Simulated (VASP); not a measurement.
Set up for HSE06 screened hybrid with D3 dispersion (Becke-Johnson damping), VASP's PBE PAW potentials (set 64) (plane waves; VASP).

Input for VASP

**INCAR**
```
ISIF=2   # forces and stress, cell fixed
LREAL=F   # projection in real space or not
SYSTEM=KF
PREC=Accurate
LCHARG=F
ISYM=3
HFSCREEN=0.2
ISMEAR=0   # Gaussian
AEXX=0.25
NELM=100   # most electronic steps
LASPH=T   # aspherical one-centre terms
GGA=PE   # PBE
LWAVE=F
EDIFF=1E-6   # SCF stop (eV)
SIGMA=0.01   # width (eV)
IVDW=12
ENCUT=400   # plane-wave cut-off (eV)
LHFCALC=T
ALGO=Normal
PRECFOCK=Fast
```

File POSCAR:
```
KF
1
    0.0000000000     2.5893820000     2.5893820000
    2.5893820000     0.0000000000     2.5893820000
    2.5893820000     2.5893820000     0.0000000000
K F
1 1
Direct
  0.0000000000   0.0000000000   0.0000000000
  0.5000000000   0.5000000000   0.5000000000
```

File KPOINTS:
```
Automatic mesh
0
Gamma
9 9 9
0 0 0
```

POTCAR, in this order: K_sv F (PBE.64 set). Program: vasp_std.

The resulting files:

### stdout
```
 POSCAR found type information on POSCAR K F
 POSCAR found :  2 types and       2 ions
 Reading from existing POTCAR
 Reading from existing POTCAR

 -----------------------------------------------------------------------------
|                                                                             |
|     EEEEEEE  RRRRRR   RRRRRR   OOOOOOO  RRRRRR      ###     ###     ###     |
|     E        R     R  R     R  O     O  R     R     ###     ###     ###     |
|     E        R     R  R     R  O     O  R     R     ###     ###     ###     |
|     EEEEE    RRRRRR   RRRRRR   O     O  RRRRRR       #       #       #      |
|     E        R   R    R   R    O     O  R   R                               |
|     E        R    R   R    R   O     O  R    R      ###     ###     ###     |
|     EEEEEEE  R     R  R     R  OOOOOOO  R     R     ###     ###     ###     |
|                                                                             |
|     Unsupported xc functional, please specify VDW_S6, VDW_S8, VDW_A1        |
|     and VDW_A2 in the INCAR file.                                           |
|                                                                             |
|       ---->  I REFUSE TO CONTINUE WITH THIS SICK JOB ... BYE!!! <----       |
|                                                                             |
 -----------------------------------------------------------------------------
```

VASP stops with an error: Unsupported xc functional, please specify VDW_S6, VDW_S8, VDW_A1 and VDW_A2 in the INCAR file. ----> I REFUSE TO CONTINUE WITH THIS SICK JOB ... BYE!!! <----

The run stops before the first electronic step, so it gives no energy, forces or stress.

The structure comes from a computed database's KF entry, with the cell scaled; how it stands against other phases isn't given here. The cell was not relaxed at this level. The run is one of a series of settings (AEXX = 0.25, HFSCREEN = 0.2, ISYM = 3, IVDW = 12, LHFCALC = .TRUE., PRECFOCK = Fast, KPOINTS 9×9×9 Γ-centred mesh against the base run), some of them coarse on purpose.
